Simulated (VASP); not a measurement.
All values below come from LDA (Ceperley-Alder, Perdew-Zunger), VASP's LDA PAW potentials (set 64) (plane waves; VASP 6.6.1).

VASP ran on this input.

**KPOINTS**
```
k-points along high-symmetry lines
10
Line-mode
Reciprocal
  0.000000   0.000000   0.000000 ! GAMMA
  0.500000   0.000000   0.000000 ! M

  0.500000   0.000000   0.000000 ! M
  0.333333   0.333333   0.000000 ! K

  0.333333   0.333333   0.000000 ! K
  0.000000   0.000000   0.000000 ! GAMMA

  0.000000   0.000000   0.000000 ! GAMMA
  0.000000   0.000000   0.500000 ! A

  0.000000   0.000000   0.500000 ! A
  0.500000   0.000000   0.500000 ! L

  0.500000   0.000000   0.500000 ! L
  0.333333   0.333333   0.500000 ! H

  0.333333   0.333333   0.500000 ! H
  0.000000   0.000000   0.500000 ! A

  0.500000   0.000000   0.500000 ! L
  0.500000   0.000000   0.000000 ! M

  0.333333   0.333333   0.500000 ! H
  0.333333   0.333333   0.000000 ! K
```

**INCAR**
```
SYSTEM = PtTe2
PREC = Accurate; ENCUT = 400; LREAL = .FALSE.
LASPH = .TRUE.; ICHARG = 11
EDIFF = 1E-7; NELM = 100; ALGO = Normal
LMAXMIX = 6
ISMEAR = 0; SIGMA = 0.05
LWAVE = .FALSE.; LCHARG = .FALSE.; LORBIT = 11
```

### POSCAR
```
PtTe2
1
    2.0135045133    -3.4874917420    -0.0000000000
    2.0135045133     3.4874917420     0.0000000000
   -0.0000000000     0.0000000000     5.0645693773
Te Pt
2 1
Direct
  0.3333330000   0.6666670000   0.2640778437
  0.6666670000   0.3333330000   0.7359221563
  0.0000000000   0.0000000000   0.0000000000
```

POTCAR, in this order: Te Pt (LDA.64 set). Program: vasp_std. Read from the step before: CHGCAR.

The run wrote:

OUTCAR:
```
 ion  position               nearest neighbor table
   1  0.333  0.667  0.264-   3 2.68   3 2.68   3 2.68   2 3.33   2 3.33   2 3.33   2 3.54   2 3.54
                             2 3.54
   2  0.667  0.333  0.736-   3 2.68   3 2.68   3 2.68   1 3.33   1 3.33   1 3.33   1 3.54   1 3.54
                             1 3.54
   3  0.000  0.000  0.000-   1 2.68   2 2.68   2 2.68   1 2.68   2 2.68   1 2.68
  LATTYP: Found a hexagonal cell.
 ALAT       =     4.0270087007
 C/A-ratio  =     1.2576504681
 Subroutine PRICEL returns:
 Original cell was already a primitive cell.
 Subroutine GETGRP returns: Found 12 space group operations
The static configuration has the point symmetry D_3d.
The dynamic configuration has the point symmetry D_3d.
 Subroutine INISYM returns: Found 12 space group operations
   k-points           NKPTS =     90   k-points in BZ     NKDIM =     90   number of bands    NBANDS=     15
   number of dos      NEDOS =    301   number of ions     NIONS =      3
   total plane-waves  NPLWV =  28224
   dimension x,y,z NGX =    28 NGY =   28 NGZ =   36
   dimension x,y,z NGXF=    56 NGYF=   56 NGZF=   72
   ions per type =               2   1
   PREC   = accura    normal or accurate (medium, high low for compatibility)
   ISTART =      0    job   : 0-new  1-cont  2-samecut
   ICHARG =     11    charge: 1-file 2-atom 10-const
   ISPIN  =      1    spin polarized calculation?
...
```

**OSZICAR**
```
       N       E                     dE             d eps       ncg     rms          rms(c)
DAV:   1     0.920665643996E+02    0.92067E+02   -0.80825E+03  2764   0.999E+02
DAV:   2    -0.121879697614E+02   -0.10425E+03   -0.10165E+03  3451   0.197E+02
DAV:   3    -0.158460212396E+02   -0.36581E+01   -0.35707E+01  3267   0.394E+01
DAV:   4    -0.158958446185E+02   -0.49823E-01   -0.49798E-01  3821   0.500E+00
DAV:   5    -0.158963973285E+02   -0.55271E-03   -0.55270E-03  3386   0.428E-01
DAV:   6    -0.158964176222E+02   -0.20294E-04   -0.20293E-04  3935   0.627E-02
DAV:   7    -0.158964181980E+02   -0.57583E-06   -0.57504E-06  3235   0.801E-03
DAV:   8    -0.158964182241E+02   -0.26040E-07   -0.27409E-07  2830   0.150E-03
   1 F= -.15896418E+02 E0= -.15895176E+02  d E =-.248509E-02
```

File OUTCAR:
```
 val. band max:        8.9549342359   @ k =   0.0741   0.0741   0.5000

 cond. band min:       8.9719972132   @ k =   0.1481   0.1481   0.5000



 k-point     1 :       0.0000    0.0000    0.0000
  band No.  band energies     occupation
      1      -5.2827      2.00000
      2      -1.5638      2.00000
      3       2.1115      2.00000
      4       3.1309      2.00000
      5       3.1309      2.00000
      6       5.1645      2.00000
      7       5.1645      2.00000
      8       6.3071      2.00000
      9       8.4950      2.00000
     10       8.4950      2.00000
     11       9.8513      0.00000
     12       9.8514      0.00000
     13      10.6680      0.00000
     14      11.4697      0.00000
     15      13.2552      0.00000

 k-point     2 :       0.0556    0.0000    0.0000
  band No.  band energies     occupation
      1      -5.2485      2.00000
      2      -1.5885      2.00000
      3       2.1511      2.00000
      4       3.1498      2.00000
      5       3.1646      2.00000
      6       5.1371      2.00000
      7       5.1478      2.00000
      8       6.2665      2.00000
      9       8.2100      2.00000
     10       8.3578      2.00000
     11       9.6001      0.00000
     12       9.9743      0.00000
     13      10.8199      0.00000
     14      11.7421      0.00000
     15      13.4414      0.00000

 k-point     3 :       0.1111    0.0000    0.0000
  band No.  band energies     occupation
      1      -5.1466      2.00000
      2      -1.6596      2.00000
      3       2.2683      2.00000
      4       3.2051      2.00000
      5       3.2614      2.00000
      6       5.0451      2.00000
      7       5.1017      2.00000
      8       6.1294      2.00000
      9       7.6221      2.00000
     10       8.0396      2.00000
     11       9.1661      0.00000
     12      10.2502      0.00000
     13      10.9340      0.00000
     14      12.3459      0.00000
     15      13.7377      0.00000

...
```

The density is held fixed in this step, so its total energy and stress have no physical meaning. Unless said otherwise, spin-orbit coupling is left out, though it shifts the bands of the heavy elements here.

The compound is PtTe2 in the 1T layered structure. It was relaxed first.
